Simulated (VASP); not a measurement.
# Li6SiS2N2 in VASP: notebook

The runs below take Li6SiS2N2 through single point, molecular dynamics, with PBE+D3(BJ).

All numbers are computed with VASP 6.6.1; they aren't measurements. Logs are shortened: lines on timing, memory, paths and dates and some standing lists are left out, and cuts for length are marked.

### 1 The cell of the first run

The cell holds a disordered packing, 22 atoms: a = 6.386 Å, b = 6.557 Å, c = 6.701 Å, α = 91.33°, β = 88.92°, γ = 85.26°.

### 2 Single point, PBE+D3(BJ)

Input file INCAR:

```
SYSTEM = Li6SiS2N2
PREC = Accurate
ENCUT = 520
EDIFF = 1E-7
ISMEAR = 0
SIGMA = 0.1
LREAL = Auto
LASPH = .True.
NELM = 60
ALGO = Normal
ISIF = 2
LWAVE = .False.
LCHARG = .False.
GGA = PE
IVDW = 12
NBANDS = 61
ISYM = 0
```

Input file KPOINTS:

```
Automatic mesh
0
Gamma
  2 2 2
  0.5 0.5 0.5
```

Input file POSCAR:

```
Li6SiS2N2
1.0
    6.3792545937      0.2762362489      0.0658343154
    0.2593584861      6.5513915728     -0.0775956310
    0.0610331088     -0.0785069978      6.6998245157
Si S Li N
2 4 12 4
Direct
    0.3629374499      0.2232507086      0.7369278099
    0.0854680689      0.6850237269      0.0660776833
    1.0126199409      0.3596711317      0.0563559851
    0.8893151109      0.7857322678      0.3287011486
    0.8751978027      0.7941438569      0.8282440438
    0.3677695750      0.5135909906      0.5433824459
    0.6831593310      0.4609144028      0.7539020640
    0.0045536924      0.5229819826      0.6007640787
    0.6353268652      0.7053793980      0.0791990587
    0.1671613891      0.2527210031      0.4043503492
    0.8405401129      0.1458193143      0.2638986505
    0.4454940094      0.4084832140      0.0778188359
    1.0383059264      1.0030703125      0.5915124362
    0.6528440677      0.0399613210      0.5304965508
    0.8155781189      0.1612916068      0.8465963462
    0.3585254942      0.8035464086      0.7780640644
    0.7070667855      0.4545681953      0.3773285268
    0.3295403136      0.8241140654      0.3512011104
    0.3433527426      1.0305299114      0.5716795993
    0.8566188827      0.2601885850      0.5565933218
    0.7436905219      0.3702387995      0.0726268922
    0.3378320335      0.7193143576      0.0635830368
```

Potentials or basis: VASP PAW PBE potentials, release 64 (Si, S, Li_sv, N).

The run is started by

```
> cat potpaw_PBE.64/Si/POTCAR potpaw_PBE.64/S/POTCAR potpaw_PBE.64/Li_sv/POTCAR potpaw_PBE.64/N/POTCAR > POTCAR
> mpirun -np 1 vasp_std > vasp.out
```

OUTCAR:

```text
SYSTEM = Li6SiS2N2
   PREC = Accurate
   ENCUT = 520
   EDIFF = 1E-7
   ISMEAR = 0
   LREAL = Auto
   LASPH = .True.
   NELM = 60
   ISIF = 2
   GGA = PE
   IVDW = 12
   ISYM = 0
 IVDW          = 12

 ion  position               nearest neighbor table
   1  0.363  0.223  0.737-  19 1.67   6 2.33  14 2.50  10 2.58  12 2.64   7 2.67  16 2.77  13 2.80

   2  0.085  0.685  0.066-  22 1.65   4 2.20   5 2.20   3 2.22  18 2.68  16 2.74  12 2.81   9 2.87

   3  0.013  0.360  0.056-  21 1.71   2 2.22  11 2.32  15 2.35  10 2.64
   4  0.889  0.786  0.329-   2 2.20  11 2.41   9 2.43  13 2.49  14 2.51  17 2.57   8 2.61
   5  0.875  0.794  0.828-   2 2.20   9 2.37   8 2.40  13 2.40  15 2.41   7 2.63
   6  0.368  0.514  0.543-   1 2.33   8 2.34  10 2.40  17 2.42  18 2.43  16 2.44   7 2.49
   7  0.683  0.461  0.754-  20 2.08  15 2.18   8 2.35   6 2.49  17 2.52   5 2.63   1 2.67
   8  0.005  0.523  0.601-  20 2.05   6 2.34  10 2.34   7 2.35   5 2.40  17 2.50   4 2.61
   9  0.635  0.705  0.079-  22 1.90   5 2.37  12 2.38   4 2.43   2 2.87
  10  0.167  0.253  0.404-  19 2.12  13 2.28   8 2.34   6 2.40  11 2.45   1 2.58   3 2.64
  11  0.841  0.146  0.264-  21 2.04  20 2.09  17 2.24  14 2.29   3 2.32   4 2.41  10 2.45
  12  0.445  0.408  0.078-  21 1.90  22 2.10   9 2.38   1 2.64   2 2.81
  13  0.038  0.003  0.592-  19 1.97  20 1.99  10 2.28  15 2.37   5 2.40   4 2.49  14 2.50   1 2.80

  14  0.653  0.040  0.530-  19 2.00  20 2.03  11 2.29  13 2.50   1 2.50   4 2.51  15 2.52
  15  0.816  0.161  0.847-  21 2.04  20 2.08   7 2.18   3 2.35  13 2.37   5 2.41  14 2.52
  16  0.359  0.804  0.778-  22 2.01  19 2.05   6 2.44   2 2.74   1 2.77
  17  0.707  0.455  0.377-  20 1.97  21 2.11  11 2.24   6 2.42   8 2.50   7 2.52   4 2.57
  18  0.330  0.824  0.351-  19 1.99  22 2.03   6 2.43   2 2.68
  19  0.343  0.031  0.572-   1 1.67  13 1.97  18 1.99  14 2.00  16 2.05  10 2.12
  20  0.857  0.260  0.557-  17 1.97  13 1.99  14 2.03   8 2.05   7 2.08  15 2.08  11 2.09
  21  0.744  0.370  0.073-   3 1.71  12 1.90  15 2.04  11 2.04  17 2.11
  22  0.338  0.719  0.064-   2 1.65   9 1.90  16 2.01  18 2.03  12 2.10

IMPORTANT INFORMATION: All symmetrisations will be switched off!
NOSYMM: (Re-)initialisation of all symmetry stuff for point group C_1.

----------------------------------------------------------------------------------------

                                     Primitive cell

  volume of cell :     279.4579

  direct lattice vectors                    reciprocal lattice vectors
     6.379254594  0.276236249  0.065834315     0.157043630 -0.006234901 -0.001503673
     0.259358486  6.551391573 -0.077595631    -0.006641082  0.152924177  0.001852428
     0.061033109 -0.078506998  6.699824516    -0.001620069  0.001832394  0.149293870

  length of vectors
     6.385572002  6.556982496  6.700562434     0.157174542  0.153079519  0.149313904

  position of ions in fractional coordinates (direct lattice)
     0.362937450  0.223250709  0.736927810
[... 110 lines left out ...]
   EMIN   =  10.00;   EMAX   =-10.00  energy-range for DOS
   EFERMI =   0.00;   METHOD = LEGACY
   ISMEAR =     0;   SIGMA  =   0.10  broadening in eV -4-tet -1-fermi 0-gaus
   EFERMI_NEDOS =   21; number of points for ismear=-14 and -15
   IALGO  =     38    algorithm
   IMIX   =      4    mixing-type and parameters
     AMIX     =   0.40;   BMIX     =  1.00
     AMIX_MAG =   1.60;   BMIX_MAG =  1.00
  volume/ion in A,a.u.               =      12.70        85.72
  Fermi-wavevector in a.u.,A,eV,Ry     =   1.113774  2.104727 16.877914  1.240492
  Thomas-Fermi vector in A             =   2.250362
   LORBIT       =      0    0 simple, 1 ext, 2 COOP (PROOUT), +10 PAW based schemes
   GGA     = PE    functional components
   LHFCALC =     F    Hartree Fock is set to
   AEXX    =    0.0000 exact exchange contribution
   IVDW    =    12    specifies the selected vdW correction
   LEPSILON=     F    determine dielectric tensor
   LRPA    =     F    only Hartree local field effects (RPA)
 non-spin polarized calculation
 Gauss-broadening in eV      SIGMA  =   0.10
  energy-cutoff  :      520.00
  volume of cell :      279.46
 maximum number of plane-waves:      7538
   NGX = 23   NGY = 25   NGZ = 25

 number of electron      88.0000007 magnetization

 Free energy of the ion-electron system (eV)
  ---------------------------------------------------
  ext. energy  EPLUGINS =         0.00000000
  ---------------------------------------------------
  free energy    TOTEN  =       -98.46224997 eV

  energy without entropy =      -98.46224997  energy(sigma->0) =      -98.46224997

 E-fermi :   4.0356     XC(G=0):  -9.1265

 val. band max:        3.4557065510   @ k =  -0.2500  -0.2500   0.2500
 cond. band min:       5.3075786606   @ k =  -0.2500  -0.2500   0.2500
 fundamental gap:      1.8518721095
 Fermi energy:         4.0355997114

 k-point     1 :       0.2500    0.2500    0.2500
  band No.  band energies     occupation
      1     -41.6345      2.00000
      2     -41.6006      2.00000
      3     -41.5057      2.00000
      4     -41.4982      2.00000
      5     -41.3331      2.00000
      6     -41.3117      2.00000
[... 225 lines left out ...]
     55       8.8606      0.00000
     56       9.0402      0.00000
 [bands above 56 left out]

------------------------ aborting loop because EDIFF is reached ----------------------------------------

 Edisp (eV)   -5.78568

 E8    (eV) :    -2.2403

  FORCE on cell =-STRESS in cart. coord.  units (eV):
  Direction    XX          YY          ZZ          XY          YZ          ZX
  --------------------------------------------------------------------------------------
  -------------------------------------------------------------------------------------
  Total      -0.36752    -0.29577    -0.34614     0.03468     0.05701     0.00202
  in kB      -2.10705    -1.69572    -1.98450     0.19881     0.32683     0.01156
  external pressure =       -1.93 kB  Pullay stress =        0.00 kB

 VOLUME and BASIS-vectors are now :
 -----------------------------------------------------------------------------
  energy-cutoff  :      520.00
  volume of cell :      279.46
      direct lattice vectors                 reciprocal lattice vectors
     6.379254594  0.276236249  0.065834315     0.157043630 -0.006234901 -0.001503673
     0.259358486  6.551391573 -0.077595631    -0.006641082  0.152924177  0.001852428
     0.061033109 -0.078506998  6.699824516    -0.001620069  0.001832394  0.149293870

 POSITION                                       TOTAL-FORCE (eV/Angst)
 -----------------------------------------------------------------------------------
      2.41815      1.50501      4.94386         0.012709      0.041137      0.016910
      0.72692      4.50628      0.39518        -0.077678     -0.002838      0.003320
      0.17723      2.35541      0.35050        -0.084684      0.019862      0.005507
      5.89702      5.36750      2.19982         0.020907     -0.015786     -0.020406
      5.83963      5.37949      5.54509         0.017654     -0.011819      0.018787
      2.51246      3.42367      3.62493        -0.001734     -0.011484      0.003611
[... 14 lines left out ...]
      4.84465      2.62531      0.50682         0.084995      0.013490     -0.007475
      2.34556      4.80084      0.39242         0.027072      0.001371     -0.000909
 -----------------------------------------------------------------------------------
    total drift:                               -0.007193     -0.003105     -0.001388

  FREE ENERGIE OF THE ION-ELECTRON SYSTEM (eV)
  ---------------------------------------------------
  free  energy   TOTEN  =      -104.2479346122 eV

  energy  without entropy=     -104.2479346122  energy(sigma->0) =     -104.24793461
```

OSZICAR:

```text
N       E                     dE             d eps       ncg     rms          rms(c)
DAV:   1     0.718645243951E+03    0.71865E+03   -0.37466E+04   488   0.151E+03
DAV:   2    -0.154775691933E+01   -0.72019E+03   -0.66925E+03   568   0.390E+02
DAV:   3    -0.998313826574E+02   -0.98284E+02   -0.97323E+02   681   0.122E+02
[... 12 lines left out ...]
DAV:  16    -0.984622472360E+02   -0.36721E-05   -0.11904E-05   728   0.121E-02    0.112E-02
DAV:  17    -0.984622488250E+02   -0.15890E-05   -0.41813E-06   600   0.761E-03    0.482E-03
DAV:  18    -0.984622497694E+02   -0.94438E-06   -0.16133E-06   560   0.424E-03    0.161E-03
DAV:  19    -0.984622498906E+02   -0.12125E-06   -0.18707E-07   480   0.157E-03    0.999E-04
DAV:  20    -0.984622499654E+02   -0.74770E-07   -0.64496E-08   384   0.104E-03
   1 F= -.10424793E+03 E0= -.10424793E+03  d E =-.418072E-16
```

Wall time 80 s (1 thread of AMD EPYC 9R45 (Zen 5), shared host); peak memory 0.32 GiB.

What came out:

* Free energy: -104.2479 eV
* Largest force: 0.087 eV/Å
* Band gap on the k mesh: 1.85 eV
* Dispersion energy per atom: -0.263 eV

Forces on the atoms (eV/Å):
```
Si   0.013  0.041  0.017
Si  -0.078 -0.003  0.003
S   -0.085  0.020  0.006
S    0.021 -0.016 -0.020
S    0.018 -0.012  0.019
S   -0.002 -0.011  0.004
Li  -0.009  0.008  0.007
Li   0.006  0.006  0.002
Li   0.020 -0.002  0.005
Li   0.007  0.000  0.000
Li   0.001 -0.013 -0.001
Li  -0.017 -0.002  0.001
Li   0.001 -0.017  0.002
Li  -0.005 -0.012 -0.002
Li   0.001 -0.008  0.002
Li   0.002 -0.002 -0.005
Li  -0.007  0.015 -0.014
Li  -0.003 -0.002  0.002
N   -0.004 -0.014 -0.020
N    0.007  0.009  0.003
N    0.085  0.013 -0.007
N    0.027  0.001 -0.001
```

Caveat: the cutoff is under 1.25 times the usual one of these potentials, so pressure, stress and relaxed cells hold a basis-set (Pulay) error.

### 3 Molecular dynamics, PBE+D3(BJ)

This run uses another cell than the first one, of 15.45 Å³/atom.

Input file INCAR:

```
PREC = Accurate
ENCUT = 520
EDIFF = 1E-5
ISMEAR = -1
SIGMA = 0.1551
LREAL = Auto
LASPH = True
NELM = 60
ALGO = Normal
ISIF = 2
LWAVE = False
LCHARG = True
GGA = PE
IVDW = 12
ISYM = 0
IBRION = 0
NSW = 40
POTIM = 1.5
TEBEG = 1800.0
TEEND = 1800.0
NELMIN = 4
RANDOM_SEED = 10861 0 0
MDALGO = 3
LANGEVIN_GAMMA = 30 30 30 30
```

Input file KPOINTS:

```
Automatic mesh
0
Gamma
  1 1 1
  0.25 0.25 0.25
```

Input file POSCAR:

```
Li6SiS2N2
1.0
    7.0575940000      0.2300220000     -0.0127870000
    0.2300220000      6.8226690000     -0.2070970000
   -0.0127870000     -0.2070970000      7.0752940000
Si S Li N
2 4 12 4
Direct
    0.2516824626      0.6839316433      0.8085355079
    0.0353485117      0.7333905783      0.1842807106
    0.0213898187      0.4808471586      0.9790391475
    0.7948443584      0.8222625483      0.3586071008
    0.7286155445      0.8611905553      0.8622121712
    0.1507404616      0.4884030579      0.4481090286
    0.5518405351      0.6126067058      0.8644100410
    0.8425977442      0.5619077765      0.6231451242
    0.5939952715      0.0197794579      0.1466405390
    0.0524914051      0.2223686017      0.3015085842
    0.7911576648      0.1513660441      0.5154668560
    0.3607085660      0.4116827983      0.1708749612
    0.9908399893      0.9431580912      0.5589950870
    0.2394851365      0.1914003663      0.6268540638
    0.7721944104      0.2146012834      0.8194441100
    0.0244850082      0.9698975786      0.8727017120
    0.6087041914      0.5911449649      0.2495453271
    0.3293308044      0.7981999371      0.3982817882
    0.4721619959      0.7534835519      0.6313409435
    0.9807726843      0.1956123798      0.6824978136
    0.8274227062      0.4587172486      0.9331033692
    0.2856937529      0.7088370837      0.0521980339
```

Potentials or basis: VASP PAW PBE potentials, release 64 (Si, S, Li_sv, N).

The run is started by

```
> cat potpaw_PBE.64/Si/POTCAR potpaw_PBE.64/S/POTCAR potpaw_PBE.64/Li_sv/POTCAR potpaw_PBE.64/N/POTCAR > POTCAR
> mpirun -np 1 vasp_std > vasp.out
```

OUTCAR:

```text
PREC = Accurate
   ENCUT = 520
   EDIFF = 1E-5
   ISMEAR = -1
   LREAL = Auto
   LASPH = True
   NELM = 60
   ISIF = 2
   GGA = PE
   IVDW = 12
   ISYM = 0
   IBRION = 0
   NSW = 40
   POTIM = 1.5
   TEBEG = 1800.0
   NELMIN = 4
 IVDW          = 12

 ion  position               nearest neighbor table
   1  0.252  0.684  0.809-  22 1.74  19 2.10   7 2.18  16 2.47   3 2.56   6 2.92   2 3.06
   2  0.035  0.733  0.184-  22 2.00   4 2.14   3 2.19  18 2.61   6 2.67  16 2.81   1 3.06
   3  0.021  0.481  0.979-  21 1.42   2 2.19   1 2.56
   4  0.795  0.822  0.359-   2 2.14  13 2.15  17 2.22  11 2.45   9 2.46   8 2.66
   5  0.729  0.861  0.862-   7 2.17  16 2.26   9 2.40  15 2.49   8 2.66
   6  0.151  0.488  0.448-  10 2.19  12 2.47  14 2.50   8 2.52  18 2.58   2 2.67   1 2.92
   7  0.552  0.613  0.864-  19 2.02   5 2.17   1 2.18
[... 389 lines left out ...]

 number of electron      88.0000005 magnetization

------------------------ aborting loop because EDIFF is reached ----------------------------------------
[... 135 lines left out ...]
--------------------------------------- Ionic step       40  -------------------------------------------

 number of electron      88.0000034 magnetization

 Free energy of the ion-electron system (eV)
  ---------------------------------------------------
  ext. energy  EPLUGINS =         0.00000000
  ---------------------------------------------------
  free energy    TOTEN  =       -88.23717781 eV

  energy without entropy =      -87.80257014  energy(sigma->0) =      -88.01987397

 E-fermi :   2.8616     XC(G=0):  -8.3628

 val. band max:        2.6664298791   @ k =   0.2500   0.2500   0.2500
 cond. band min:       3.0296352297   @ k =   0.2500   0.2500   0.2500
 fundamental gap:      0.3632053505
 Fermi energy:         2.8616112837

 k-point     1 :       0.2500    0.2500    0.2500
  band No.  band energies     occupation
      1     -44.5716      2.00000
      2     -44.2023      2.00000
      3     -44.1539      2.00000
      4     -43.8566      2.00000
      5     -43.5741      2.00000
      6     -43.1730      2.00000
[... 107 lines left out ...]
  ENERGY OF THE ELECTRON-ION-THERMOSTAT SYSTEM (eV)
  ---------------------------------------------------
% ion-electron   TOTEN  =       -92.993119  see above
  kinetic energy EKIN   =         5.823685
  kin. lattice  EKIN_LAT=         0.000000  (temperature 2047.90 K)
  nose potential ES     =         0.000000
  nose kinetic   EPS    =         0.000000
  ---------------------------------------------------
  total energy   ETOTAL =       -87.169434 eV
```

OSZICAR:

```text
N       E                     dE             d eps       ncg     rms          rms(c)
DAV:   1     0.708112738477E+03    0.70811E+03   -0.36965E+04   112   0.159E+03
DAV:   2     0.268008538084E+02   -0.68131E+03   -0.64726E+03   128   0.397E+02
[... 408 lines left out ...]
DAV:   4    -0.882373518555E+02    0.14706E-02   -0.11757E-02   160   0.336E-01    0.241E-01
DAV:   5    -0.882371729474E+02    0.17891E-03   -0.16724E-03   136   0.157E-01    0.138E-01
DAV:   6    -0.882371544703E+02    0.18477E-04   -0.55061E-04   160   0.869E-02    0.654E-02
DAV:   7    -0.882371724852E+02   -0.18015E-04   -0.10817E-04   128   0.398E-02    0.387E-02
DAV:   8    -0.882371778072E+02   -0.53220E-05   -0.11667E-05    80   0.169E-02
     40 T=  2048. E= -.87169434E+02 F= -.92993119E+02 E0= -.92775815E+02  EK= 0.58237E+01 SP= 0.00E+00 SK= 0.00E+00
```

CONTCAR:

```text
Li6SiS2N2
   1.00000000000000
     7.0575939999999999    0.2300220000000000   -0.0127870000000000
     0.2300220000000000    6.8226690000000003   -0.2070970000000000
    -0.0127870000000000   -0.2070970000000000    7.0752940000000004
  Si              S               Li              N
     2     4    12     4
Direct
     0.2718076351657471    0.6688252691948602    0.8457954752445339
     0.0666830108391124    0.7205322586728713    0.1621055784701560
    -0.0146510796932476    0.4823227415118492    0.9566238142305372
     0.7934711389712086    0.8405128123564755    0.3287902965628930
     0.7009884703395909    0.9202799626317023    0.8082364704889348
     0.0982298286936216    0.4757532337004389    0.3727456138207002
[... 14 lines left out ...]
     0.7311984346233767    0.4148932582528582    0.9996830299460845
     0.3114856209283125    0.7989639856645753    0.0773053160118989

  0.68930515E-02  0.15034712E-01  0.40623001E-02
 -0.39343993E-02 -0.13632875E-01  0.86158210E-02
  0.26694223E-03 -0.64923159E-02  0.56748461E-02
  0.13934271E-01 -0.37867624E-02 -0.10618974E-03
 -0.82506729E-03 -0.69953573E-03 -0.67704896E-02
 -0.70943745E-02  0.33007241E-02 -0.36143404E-02
[... 14 lines left out ...]
 -0.94860161E-02 -0.52905437E-02  0.66159285E-02
  0.79866432E-02 -0.41963790E-03  0.26457146E-01

           1
   1.50000000000000
  0.10000000E+01  0.00000000E+00  0.00000000E+00  0.00000000E+00
  0.27316722E+00  0.67211403E+00  0.84675543E+00
  0.65945113E-01  0.71761269E+00  0.16384539E+00
  0.98545325E+00  0.48092714E+00  0.95778625E+00
  0.79646307E+00  0.83957805E+00  0.32874583E+00
  0.70081675E+00  0.92008821E+00  0.80679517E+00
  0.96696060E-01  0.47650795E+00  0.37199867E+00
[... 58 lines left out ...]
  0.00000000E+00  0.00000000E+00  0.00000000E+00
  0.00000000E+00  0.00000000E+00  0.00000000E+00
```

Wall time 11 min (1 thread of AMD EPYC 9R45 (Zen 5), shared host); peak memory 0.44 GiB.

What came out:

* Dispersion energy per atom: -0.216 eV

The path:
```tsv
step	potential energy change (eV)	largest force (eV/Å)	pressure (GPa)	volume (Å³)	temperature (K)
1	0.0000	8.8006	1.93	340.01	1854
2	-0.1807	6.0460	1.09	340.01	1964
3	-0.3014	3.4206	0.26	340.01	1917
4	-0.3324	3.3921	-0.36	340.01	1808
5	-0.3532	3.5831	-0.96	340.01	1811
6	-0.3699	3.6722	-1.54	340.01	1834
7	-0.3857	3.8618	-2.00	340.01	1711
8	-0.4280	4.0344	-2.31	340.01	1666
9	-0.4585	4.0877	-2.52	340.01	1831
10	-0.5610	4.8807	-2.65	340.01	1986
11	-0.6562	5.6500	-2.73	340.01	2118
12	-0.8081	5.9495	-2.88	340.01	2144
13	-1.0359	5.8356	-2.97	340.01	2117
14	-1.4385	5.1223	-3.12	340.01	2263
15	-1.9023	4.0272	-3.30	340.01	2435
16	-2.3655	3.4898	-3.40	340.01	2679
17	-2.7852	3.2643	-3.43	340.01	2859
18	-3.1309	2.9005	-3.20	340.01	2941
19	-3.3566	2.5256	-2.74	340.01	2963
20	-3.4787	3.0382	-2.05	340.01	2766
21	-3.5520	3.8264	-1.39	340.01	2552
22	-3.5689	4.3127	-0.81	340.01	2539
23	-3.5826	4.2995	-0.20	340.01	2492
24	-3.5487	3.9255	0.47	340.01	2361
25	-3.5069	5.1042	1.04	340.01	2281
26	-3.4473	6.8340	1.47	340.01	2227
27	-3.4615	7.8937	1.64	340.01	2222
28	-3.4796	8.0783	1.70	340.01	2249
29	-3.6782	6.8828	1.37	340.01	2223
30	-3.9712	5.6161	0.72	340.01	2244
31	-4.2809	4.3499	-0.02	340.01	2426
32	-4.4935	3.2819	-0.77	340.01	2484
33	-4.5707	3.0238	-1.33	340.01	2421
34	-4.5457	2.8598	-1.66	340.01	2414
35	-4.4887	3.1748	-1.85	340.01	2361
36	-4.3234	3.3979	-1.83	340.01	2239
37	-4.1411	3.4243	-1.69	340.01	2084
38	-4.0115	4.1375	-1.63	340.01	2091
39	-3.9505	4.5728	-1.58	340.01	2072
40	-4.0671	4.2268	-1.61	340.01	2048
```

Caveat: the k points lie up to 0.92 Å⁻¹ apart, too coarse for converged energies, forces and pressures; the cutoff is under 1.25 times the usual one of these potentials, so pressure, stress and relaxed cells hold a basis-set (Pulay) error.

(Part 1 of 2 ends here.)
